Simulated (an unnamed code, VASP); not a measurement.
# Cross-check of WS2 (2H-WS2 bilayer, 3R (AB)) between VASP and the unnamed code

One calculation is typed for both programs; each brings its own data sets. How far apart do they land? Of the first pair: The structure shown is the start of the unnamed-code relaxation below; VASP solves that cell, so the two are compared at the walk's first step.

Calculated with the unnamed code; plane waves, with VASP 6.6.1 beside it; RPBE with D3(BJ).

## (1) Starting point

The cell holds 6 atoms: 4 S and 2 W. Its edges and angles: a = 3.180 Å, b = 3.180 Å, c = 43.702 Å, α = 90.0°, β = 90.0°, γ = 120.0°. Vacuum lies along c. The height across the vacuum is the one that the program set for its solve, not the one typed.

Structure file:

```cif
data_structure
_symmetry_space_group_name_H-M 'P 1'
_symmetry_Int_Tables_number 1
_cell_length_a 3.1800
_cell_length_b 3.1800
_cell_length_c 43.7025
_cell_angle_alpha 90.000
_cell_angle_beta 90.000
_cell_angle_gamma 120.000
_cell_volume 382.73
loop_
_atom_site_label
_atom_site_type_symbol
_atom_site_fract_x
_atom_site_fract_y
_atom_site_fract_z
_atom_site_occupancy
S1 S 0.33333 0.66667 0.20594 1
S2 S 0.33333 0.66667 0.28547 1
S3 S 0.66667 0.33333 0.35411 1
S4 S 0.66667 0.33333 0.43364 1
W5 W 0.00000 0.00000 0.24570 1
W6 W 0.33333 0.66667 0.39388 1
```

## (2) the unnamed code: relaxation, RPBE with D3(BJ)

The unnamed code runs on its default PAW (the set named soft_2) files.

The two programs are compared at the cell with which this relaxation starts, whose forces are those of its first step.

Input file input.yaml:

```yaml
crystal:
  lattice:
    - [3.18, 0.0, 0.0]
    - [-1.59, 2.753960784, 0.0]
    - [0.0, 0.0, 27.9512404648]
  atoms:
    - { symbol: S, position: [0.3333333333, 0.6666666667, 0.3219892874] }
    - { symbol: W, position: [0.0, 0.0, 0.3841622031] }
    - { symbol: S, position: [0.3333333333, 0.6666666667, 0.4463351188] }
    - { symbol: S, position: [0.6666666667, 0.3333333333, 0.5536648812] }
    - { symbol: W, position: [0.3333333333, 0.6666666667, 0.6158377969] }
    - { symbol: S, position: [0.6666666667, 0.3333333333, 0.6780107126] }
  periodic: [true, true, false]
kpoints:
  mp_grid: { grid: [12, 12, 1] }
hamiltonian:
  xc: rpbe
  dispersion: d3bj
scf:
  occupations: { method: fermi_dirac, width: 0.05 }
  convergence: { dr2_threshold: 1.0e-09 }
relax:
  f_tol: 0.004
  max_steps: 90
  cell: {}
output:
  write_potential: true
  write_density: true
  volumetric_format: npy
```

Started as:

```
> dft run input.yaml --threads 4 --pin off --max-ram 6144MiB --backend cpu --events-out ev --progress --plain --runs-dir out
```

Numbers of over 12 decimals in the logs are rounded to 6 here.

The log of the run:

```text
Warning: crystal.periodic: the lattice vector that does not repeat stood 0.000° off the slab's normal, 27.951 Å along it as the deck builds it. The run solves the slab on a vector along the normal, 43.702 Å long, with every atom where it was (on the deck's vector they left 18.00 Å outside them, and the widest stretch free of ions among them is 3.00 Å). A fractional position that the run reports is one of the run's ce [...]
Warning: relax.cell: scf.convergence.dr2_threshold = 1e-9 eV is looser than the 1.50734076403e-10 eV advised for a relaxation that steers and ends on the stress (1e-10 eV for each atom of the cell: 6, times the square of relax.cell.stress_2d_tol = 0.05 N/m over 20.0 Å (the atoms' height at the walk's start and 5 Å past either face), 2.506e-2 GPa, over a crystal's default 0.05). What an SCF threshold leaves in a stress goes as its square root, and in the free energy as the threshold itself, and one threshold admits the most on a small cell: [figures from the program's tests cut] Set scf.convergence.dr2_threshold to 1.50734076403e-10 eV or tighter. [rest of the remark cut]
crystal.periodic: the lattice vector that does not repeat stood 0.000° off the slab's normal, 27.951 Å along it as the deck builds it. The run solves the slab on a vector along the normal, 43.702 Å long, with every atom where it was (on the deck's vector they left 18.00 Å outside them, and the widest stretch free of ions among them is 3.00 Å). A fractional position that the run reports is one of the run's cell, which [...]
Engine: dft, aarch64-unknown-linux-gnu
Pseudopotentials: kind: paw
Pseudopotential: S, paw, valence charge 6, recommended cutoff 420 eV (normal), S.paw
Pseudopotential: W, paw, valence charge 14, recommended cutoff 420 eV (normal), W.paw
Functional definition: RPBE
  parameter kappa = 0.804
  parameter beta = 0.066725
  exchange = rpbe_x(kappa = kappa, mu = beta*pi^2/3)
  correlation = pbe_c(beta = beta)
Crystal: 6 atoms, lattice volume = 382.729 Å³
[...]
SCF iter   8: F=—  HF=-24434.722082 eV  |F-HF|=—  |Δ(HF+E_count)|=   2.05e-4  Δρ=6.02e-6  dr2=1.37e-7  ethr=4.49e-9  ⟨swp⟩=3.7  Hψ=1465  notcnv=0
SCF iter   9: F=—  HF=-24434.722082 eV  |F-HF|=—  |Δ(HF+E_count)|=   6.64e-9  Δρ=1.97e-6  dr2=3.17e-8  ethr=2.63e-10  ⟨swp⟩=3.4  Hψ=1446  notcnv=0
SCF iter  10: F=—  HF=-24434.722082 eV  |F-HF|=—  |Δ(HF+E_count)|=  6.88e-10  Δρ=1.01e-6  dr2=6.26e-9  ethr=6.09e-11  ⟨swp⟩=3.5  Hψ=1275  notcnv=0
SCF iter  11: F=-24434.722082 eV  HF=-24434.722082 eV  |F-HF|=5.31e-10  |Δ(HF+E_count)|=  3.13e-10  Δρ=2.80e-7  dr2=2.03e-10  ethr=1.92e-12  ⟨swp⟩=12.5  Hψ=6573  notcnv=0
SCF 7 converged in 11 iterations: F = -24434.722082 eV  dr2 = 2.03e-10
relax step   7: F+E_penalty+E_count = -24434.72208226 eV  Δ(F+E_penalty+E_count) = -2.215e-3 eV  max|allowed force component| = 7.035e-3 eV/Å  Δτ_max = 0.0235 Å  P = +0.018 N/m  Ω = 344.802 Å³  energy of the carried Pulay correction = +1.990e-3 eV  fix = [c, alpha, beta]  reactions: c +0.000 N/m  (11 SCF iters, accepted)
[...]
relax step   8: F+E_penalty+E_count = -24434.72210196 eV  Δ(F+E_penalty+E_count) = -1.970e-5 eV  max|allowed force component| = 7.610e-4 eV/Å  Δτ_max = 0.0025 Å  P = -0.003 N/m  Ω = 344.839 Å³  energy of the carried Pulay correction = +1.988e-3 eV  fix = [c, alpha, beta]  reactions: c -0.000 N/m  (8 SCF iters, accepted)
[...]
relax step   9: F+E_penalty+E_count = -24434.72007508 eV  Δ(F+E_penalty+E_count) = +2.027e-3 eV  max|allowed force component| = 7.645e-4 eV/Å  Δτ_max = 0.0000 Å  P = -0.009 N/m  Ω = 344.839 Å³  fix = [c, alpha, beta]  reactions: c -0.000 N/m  stress off target by 9.08e-3 N/m on what of the cell is left free  SCF on the basis re-selected at this cell (its energy is not comparable with the rows above)  (6 SCF iters)
basis re-selected at this cell: Δ(F+E_penalty+E_count) = +2.027e-3 eV, ΔP = -0.006 N/m vs the last step (what re-selecting the basis moved, of the pressure what is left beyond the Pulay correction that the steps carried, after the strain that the cell walked since its last selection, with what the two solves' SCF thresholds leave and, on support functions, any second-order correction that the steps lacked; it is no m [...]
SCF converged after 6 iterations
Free energy (F): -24434.720075 eV
Harris-Foulkes:  -24434.720075 eV  (|F-HF|=4.58e-10)
Internal energy: -24434.720062 eV  (E = F + TS)
E sigma→0 (E₀):  -24434.720068 eV
Entropy (-TS):   -0.000013 eV (-0.002 meV/atom)
Fermi energy:    -4.287724 eV
--- Per-component energies (eV) ---
  E_band       = -1240.235137
  E_kinetic    = 1350.388532
  E_local      = -233405.894845  (includes V_loc(G=0)·N_el)
  E_nonlocal   = 112.329725
  E_hartree    = 115904.804862
  E_xc         = -932.235672
  E_vxc        = -838.483881  (∫ρ·V_xc dr)
  E_paw        = -19564.880319  (= ΣΔE_a)
  E_vpaw       = -268.179769  (= ΣTr[D̂ρ^β])
  E_aug_tail   = -0.000123  (compensation charges beyond the density's cutoff)
  E_ewald      = 112114.986231
  E_disp       = -14.037032  (pairwise vdW)
  E_core_change = -0.181421  (= ΣΔE_core)
  E_smearing   = -0.000013  (= −TS)
  E_closure    = 0.000000  (closes the sum)
  Σ components = -24434.720075   (vs F -24434.720075, Δ=0.00e0)
--- Forces (eV/Å), atoms counted from 1 ---
  atom   1  S      0.00000000     0.00000000     0.00040198
  atom   2  W     -0.00000000     0.00000000    -0.00008789
  atom   3  S      0.00000000     0.00000000     0.00068417
  atom   4  S      0.00000000    -0.00000000    -0.00049908
  atom   5  W      0.00000000     0.00000000    -0.00076504
  atom   6  S      0.00000000     0.00000000     0.00026281
  max |Σ_I F_I| component: 3.05e-6 eV/Å
--- 2D stress c σ (N/m, compression-positive) ---
       -0.009082       0.000000      -0.000000
        0.000000      -0.009082       0.000000
       -0.000000       0.000000      -0.000000
  P = ½ c Tr σ = -0.0091 N/m
--- Band table (eV; the first three rows and the last of 19) ---
  k-point 0: bands = ["-79.2793", "-79.1049", "-43.7080", "-43.5343", "-43.3435", "-43.3435", "-43.1708", "-43.1708", "-21.3038", "-20.7466", "-19.6079", "-18.8814", "-13.1962", "-11.9600", "-8.9719", "-8.2351", "-8.2351", "-8.0717", "-8.0717", "-7.2592", "-6.8435", "-6.8435", "-6.6586", "-6.6586", "-6.3594", "-4.6301", "-2.4803", "-2.4803", "-2.2072", "-2.2072", "-2.0109", "-2.0109"]
  k-point 1: bands = ["-79.2769", "-79.1025", "-43.7006", "-43.5269", "-43.3836", "-43.3526", "-43.2110", "-43.1799", "-21.1676", "-20.6068", "-19.5362", "-18.8327", "-13.0379", "-11.7991", "-9.1370", "-8.5902", "-8.4221", "-8.0986", "-7.9324", "-7.6893", "-7.0722", "-6.8781", "-6.8392", "-6.6383", "-6.3207", "-4.9421", "-2.5511", "-2.5434", "-2.3794", "-2.2918", "-2.0935", "-2.0929"]
  k-point 2: bands = ["-79.2703", "-79.0959", "-43.6802", "-43.5064", "-43.4919", "-43.3774", "-43.3194", "-43.2047", "-20.7767", "-20.2090", "-19.3297", "-18.6949", "-12.6161", "-11.3823", "-9.5590", "-9.4107", "-9.2148", "-8.4745", "-7.7660", "-7.6096", "-7.5048", "-7.3706", "-7.1503", "-6.7385", "-6.3796", "-5.7187", "-3.1804", "-2.7856", "-2.7445", "-2.3051", "-2.2380", "-1.9053"]
  k-point 18: bands = ["-79.2390", "-79.0645", "-43.7705", "-43.7196", "-43.5983", "-43.5816", "-43.5473", "-43.4077", "-18.0971", "-17.9518", "-17.8518", "-17.6662", "-12.0434", "-11.9203", "-11.6090", "-11.2965", "-10.5998", "-10.5007", "-9.9539", "-9.4722", "-9.0665", "-8.9638", "-8.3951", "-7.9153", "-5.5732", "-5.3319", "-2.9700", "-2.8276", "-2.6455", "-2.4113", "-1.1785", "-0.9622"]
  the weakly bound empty levels are not read free of the cell's end (no_gap_told)
--- Relaxed structure (8 steps of the walk, 8 accepted, 1 SCFs on fresh bases) ---
  F+E_penalty+E_count = -24434.72007508 eV   max|allowed force component| = 7.645e-4 eV/Å   (the final SCF, on the basis selected at the relaxed cell)
  cell:  # Å, volume = 344.8391 Å³
    - [3.018491, -5.977034989725911e-18, 0]
    - [-1.509245, 2.614090, 0]
    - [0, 0, 43.702481]
  atoms:
    - { symbol: S, position: [0.333333, 0.666667, 0.219771] }
    - { symbol: W, position: [1.487840309076072e-17, -3.3923481307901133e-17, 0.256404] }
    - { symbol: S, position: [0.333333, 0.666667, 0.292808] }
    - { symbol: S, position: [0.666667, 0.333333, 0.346712] }
    - { symbol: W, position: [0.333333, 0.666667, 0.383234] }
    - { symbol: S, position: [0.666667, 0.333333, 0.419811] }
```

Elapsed: 83 s, on 4 threads of Arm Neoverse V1, shared host.

In the SCF lines HF is the Harris–Foulkes energy and dr2 the Hartree energy of the density residual, in eV; the loop may stop once dr2 is under the threshold and the program's other checks hold. Hψ counts applications of the Hamiltonian.

## (3) VASP: single point, RPBE with D3(BJ), start cell, pair 1

The same cell, functional, mesh and smearing now go to VASP, with its own data sets.

Lines of VASP's logs that name or quote its potential files are left out.

Input file INCAR:

```
SYSTEM = WS2
PREC = Accurate
ENCUT = 520
EDIFF = 1E-06
NELM = 120
ISMEAR = -1
SIGMA = 0.05
LREAL = .FALSE.
ALGO = Normal
GGA = RP
IVDW = 12
NBANDS = 24
LASPH = .TRUE.
LORBIT = 11
LWAVE = .FALSE.
LCHARG = .FALSE.
ISIF = 2
LDIPOL = .TRUE.
IDIPOL = 3
DIPOL = 0.5 0.5 0.32
LVHAR = .TRUE.
GGA_COMPAT = .FALSE.
EFERMI = MIDGAP
NELMDL = -8
KPAR = 2
```

Input file POSCAR:

```
WS2
1.0
    3.1800000000      0.0000000000      0.0000000000
   -1.5900000000      2.7539610000      0.0000000000
    0.0000000000      0.0000000000     43.7024810000
S W
4 2
Direct
    0.3333333333      0.6666666667      0.2059379649
    0.3333333333      0.6666666667      0.2854670882
    0.6666666667      0.3333333333      0.3541130766
    0.6666666667      0.3333333333      0.4336421999
    0.0000000000      0.0000000000      0.2457025266
    0.3333333333      0.6666666667      0.3938776382
```

Input file KPOINTS:

```
Automatic mesh
0
Gamma
12 12 1
0 0 0
```

PAW data sets: S and W (PBE family, release 64).

Started as:

```
> mpirun -np 2 vasp_std
```

The log of the run:

```text
[banner, memory and clock lines left out]
running    2 mpi-ranks, on    1 nodes
 distrk:  each k-point on    1 cores,    2 groups
 distr:  one band on    1 cores,    1 groups

 POSCAR found type information on POSCAR S W
 POSCAR found :  2 types and       6 ions
|                                                                             |
|               ----> ADVICE to this user running VASP <----                  |
|                                                                             |
|     You enforced a specific xc type in the INCAR file but a different       |
|     [... a line on the potential file left out ...]
|     I HOPE YOU KNOW WHAT YOU ARE DOING!                                     |
|                                                                             |

 LDA part: xc-table for (Slater+PW92), standard interpolation
 POSCAR, INCAR and KPOINTS ok, starting setup
 FFT: planning ... GRIDC
 FFT: planning ... GRID_SOFT
 FFT: planning ... GRID
 WAVECAR not read
 entering main loop
       N       E                     dE             d eps       ncg     rms          rms(c)
DAV:   1     0.283297279345E+03    0.28330E+03   -0.12412E+04   912   0.112E+03
DAV:   2    -0.565134561642E+01   -0.28895E+03   -0.27878E+03  1416   0.214E+02
DAV:   3    -0.462238219668E+02   -0.40572E+02   -0.40163E+02  1184   0.920E+01
DAV:   4    -0.473728937137E+02   -0.11491E+01   -0.11398E+01  1264   0.188E+01
DAV:   5    -0.474118234600E+02   -0.38930E-01   -0.38900E-01  1344   0.320E+00
DAV:   6    -0.474128971547E+02   -0.10737E-02   -0.10733E-02  1296   0.551E-01
DAV:   7    -0.474129525243E+02   -0.55370E-04   -0.55362E-04  1400   0.111E-01
DAV:   8    -0.474129549949E+02   -0.24705E-05   -0.24703E-05  1184   0.178E-02    0.309E+01
DAV:   9    -0.448607533293E+02    0.25522E+01   -0.17763E+01  1304   0.199E+01    0.150E+01
DAV:  10    -0.445424279948E+02    0.31833E+00   -0.10016E+01  1248   0.168E+01    0.896E+00
DAV:  11    -0.440718937373E+02    0.47053E+00   -0.14621E+00  1272   0.701E+00    0.125E+00
DAV:  12    -0.440744105150E+02   -0.25168E-02   -0.19195E-01  1264   0.223E+00    0.548E-01
DAV:  13    -0.440700054912E+02    0.44050E-02   -0.21712E-02  1288   0.873E-01    0.432E-01
DAV:  14    -0.440688488733E+02    0.11566E-02   -0.42411E-03  1232   0.372E-01    0.109E-01
[...]
DAV:  22    -0.440683847254E+02   -0.34553E-04   -0.11232E-06   872   0.486E-03    0.384E-03
DAV:  23    -0.440684396149E+02   -0.54889E-04   -0.26362E-06   928   0.563E-03    0.213E-03
DAV:  24    -0.440684568296E+02   -0.17215E-04   -0.53399E-07   792   0.268E-03    0.124E-03
DAV:  25    -0.440684768545E+02   -0.20025E-04   -0.60738E-07   808   0.252E-03    0.991E-04
DAV:  26    -0.440684852005E+02   -0.83460E-05   -0.22724E-07   736   0.152E-03    0.123E-03
DAV:  27    -0.440684891088E+02   -0.39083E-05   -0.80458E-08   616   0.980E-04    0.898E-04
DAV:  28    -0.440684923809E+02   -0.32721E-05   -0.99413E-08   696   0.965E-04    0.320E-04
DAV:  29    -0.440684932086E+02   -0.82778E-06   -0.21427E-08   560   0.579E-04
   1 F= -.55444734E+02 E0= -.55444734E+02  d E =-.446896E-06
```

From OUTCAR (step 3):

```text
ion  position               nearest neighbor table
   1  0.333  0.667  0.206-   5 2.53   5 2.53   5 2.53
   2  0.333  0.667  0.285-   5 2.53   5 2.53   5 2.53
   3  0.667  0.333  0.354-   6 2.53   6 2.53   6 2.53
   4  0.667  0.333  0.434-   6 2.53   6 2.53   6 2.53
   5  0.000  0.000  0.246-   2 2.53   2 2.53   1 2.53   1 2.53   2 2.53   1 2.53
   6  0.333  0.667  0.394-   3 2.53   3 2.53   4 2.53   4 2.53   3 2.53   4 2.53

  LATTYP: Found a hexagonal cell.
 ALAT       =     3.1800000000
 C/A-ratio  =    13.7429185535

 Subroutine GETGRP returns: Found  6 space group operations
 (whereof  6 operations were pure point group operations)

The static configuration has the point symmetry C_3v.

 Found     19 irreducible k-points:

   k-points           NKPTS =     19   k-points in BZ     NKDIM =     19   number of bands    NBANDS=     24

   dimension x,y,z NGX =    24 NGY =   24 NGZ =  336
   dimension x,y,z NGXF=    48 NGYF=   48 NGZF=  672

   ENCUT  =  520.0 eV  38.22 Ry    6.18 a.u.   5.91  5.91 81.26*2*pi/ulx,y,z

   NELECT =      36.0000    total number of electrons

 k-points in reciprocal lattice and weights: Automatic mesh
   0.00000000  0.00000000  0.00000000       0.007
   0.08333333  0.00000000  0.00000000       0.042
   0.16666667 -0.00000000  0.00000000       0.042
   0.25000000  0.00000000  0.00000000       0.042
   0.33333333  0.00000000  0.00000000       0.042
   0.41666667 -0.00000000  0.00000000       0.042
   0.50000000  0.00000000  0.00000000       0.021
   0.08333333  0.08333333  0.00000000       0.042
   0.16666667  0.08333333  0.00000000       0.083
[...]
0.33333333  0.25000000  0.00000000       0.083
   0.33333333  0.33333333  0.00000000       0.014

 dipolmoment           0.000000      0.000000     -0.002077 electrons x Angstroem

 average (electrostatic) potential at core
       1 -93.8486       2 -93.8643       3 -93.9043       4 -93.8917       5 -48.4708
       6 -48.5112

 E-fermi :  -1.6658

 k-point     1 :       0.0000    0.0000    0.0000
  band No.  band energies     occupation
    ...
     14      -3.2672      2.00000
     15      -3.2214      2.00000
     16      -3.2214      2.00000
     17      -3.1433      2.00000
     18      -2.5366      2.00000
     19       0.1534      0.00000
     20       0.1534      0.00000
     21       0.2399      0.00000
     22       0.2399      0.00000
     23       0.4058      0.00000
    ...

 k-point     2 :       0.0833    0.0000    0.0000
  band No.  band energies     occupation
    ...
     14      -3.3973      2.00000
     15      -3.3937      2.00000
     16      -3.3331      2.00000
     17      -3.1161      2.00000
     18      -2.6075      2.00000
     19      -0.1091      0.00000
     20      -0.0341      0.00000
     21       0.0711      0.00000
     22       0.1673      0.00000
     23       0.3123      0.00000
    ...

 k-point     3 :       0.1667   -0.0000    0.0000
  band No.  band energies     occupation
    ...
     14      -3.8203      2.00000
     15      -3.8051      2.00000
     16      -3.6461      2.00000
     17      -3.1524      2.00000
     18      -2.8862      2.00000
     19      -0.6351      0.00000
     20      -0.3668      0.00000
     21      -0.0914      0.00000
     22       0.0181      0.00000
     23       0.2564      0.00000
    ...

 Edisp (eV)  -11.37624

  Total     -17.92371   -17.92371   -24.71634     0.00000     0.00000    -0.00000
  in kB     -75.03215   -75.03216  -103.46746     0.00000     0.00000    -0.00000
  external pressure =      -84.51 kB  Pullay stress =        0.00 kB

  energy-cutoff  :      520.00
  volume of cell :      382.73
      direct lattice vectors                 reciprocal lattice vectors
     3.180000000  0.000000000  0.000000000     0.314465409  0.181556674  0.000000000
    -1.590000000  2.753961000  0.000000000     0.000000000  0.363113348  0.000000000
     0.000000000  0.000000000 43.702481000     0.000000000  0.000000000  0.022881996

 POSITION                                       TOTAL-FORCE (eV/Angst)
 -----------------------------------------------------------------------------------
     -0.00000      1.83597      9.00000        -0.000000      0.000000      3.411333
     -0.00000      1.83597     12.47562         0.000000     -0.000000     -3.240797
      1.59000      0.91799     15.47562        -0.000000      0.000000      3.228789
      1.59000      0.91799     18.95124        -0.000000     -0.000000     -3.416943
      0.00000      0.00000     10.73781         0.000000      0.000000      0.069762
     -0.00000      1.83597     17.21343        -0.000000      0.000000     -0.052144
 -----------------------------------------------------------------------------------
    total drift:                               -0.000000     -0.000001     -0.000139

  FREE ENERGIE OF THE ION-ELECTRON SYSTEM (eV)
  ---------------------------------------------------
  free  energy   TOTEN  =       -55.4447344655 eV

  energy  without entropy=      -55.4447340186  energy(sigma->0) =      -55.44473424

 vacuum level on the upper side and lower side of the slab         3.139         3.182

 total charge
# of ion       s       p       d       tot
------------------------------------------
    1        1.368   2.295   0.000   3.663
    2        1.370   2.296   0.000   3.666
    3        1.371   2.294   0.000   3.665
    4        1.368   2.295   0.000   3.663
    5        0.512   0.594   3.955   5.061
    6        0.513   0.594   3.955   5.061
--------------------------------------------------
tot          6.501  10.367   7.910  24.778

[... 3 further parts left out ...]
```

[end of part 1 of 2]

[Lines on the potential files, build, host, timing and source positions are cut from VASP's logs without a mark.]

[Logs are printed without paths, hosts, clocks, repeated set-up lines and the standing remarks that a program may print on its own settings, such as how far it seeks lower states.]

[Hosts, paths, dates, database ids (printed as entryN), source tags and the programs' standing remarks are cut or masked in the printed files.]

[VASP runs that did not converge can be left out without a line of their own.]
